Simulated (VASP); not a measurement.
Data:

```xyz
2
Lattice="0.0000 2.8319 2.8319 2.8319 0.0000 2.8319 2.8319 2.8319 0.0000" Properties=species:S:1:pos:R:3 pbc="T T T"
Ge     0.0000     0.0000     0.0000
Ge     1.4160     1.4160     1.4160
```

Method: PBEsol GGA, VASP's PBE PAW potentials (set 64) (plane waves; VASP). Run with 480 eV cut-off, 10×10×10 Γ-centred mesh, first-order Methfessel-Paxton smearing of 0.10 eV, potentials Ge_d.

Energy and stress use the plane-wave basis of the starting cell.

The ions, cell shape and volume at an external pressure of 30.0 GPa are relaxed. Predict the relaxed structure.

```xyz
2
Lattice="0.0000 2.6121 2.6121 2.6121 0.0000 2.6121 2.6121 2.6121 0.0000" Properties=species:S:1:pos:R:3 pbc="T T T"
Ge     0.0000     0.0000     0.0000
Ge     1.3061     1.3061     1.3061
```
Space group Fd-3m (227), at a tolerance of 0.03 Å.

How do energy and volume change from the first to the last step?

The energy (σ→0) changes by +369.7 meV/atom and the volume by -21.5 %, in 5 ionic steps.

```json
[
 {"step": "1", "E(σ→0) (eV)": "-9.8704", "max force (eV/Å)": "0.000", "pressure (GPa)": "0.18", "volume (Å³)": "45.42"},
 {"step": "2", "E(σ→0) (eV)": "-1.4222", "max force (eV/Å)": "0.000", "pressure (GPa)": "223.85", "volume (Å³)": "22.92"},
 {"step": "3", "E(σ→0) (eV)": "-9.3208", "max force (eV/Å)": "0.000", "pressure (GPa)": "24.48", "volume (Å³)": "36.76"},
 {"step": "4", "E(σ→0) (eV)": "-9.2071", "max force (eV/Å)": "0.000", "pressure (GPa)": "27.85", "volume (Å³)": "36.07"},
 {"step": "5", "E(σ→0) (eV)": "-9.1311", "max force (eV/Å)": "0.000", "pressure (GPa)": "30.01", "volume (Å³)": "35.65"}
]
```

The crystal is Ge in the diamond structure. This run relaxes it under an external pressure of 30 GPa, where the diamond structure is hypothetical: real Ge turns into the metallic β-tin structure well below this pressure. Symmetry was kept, so distortions that lower it aren't found.
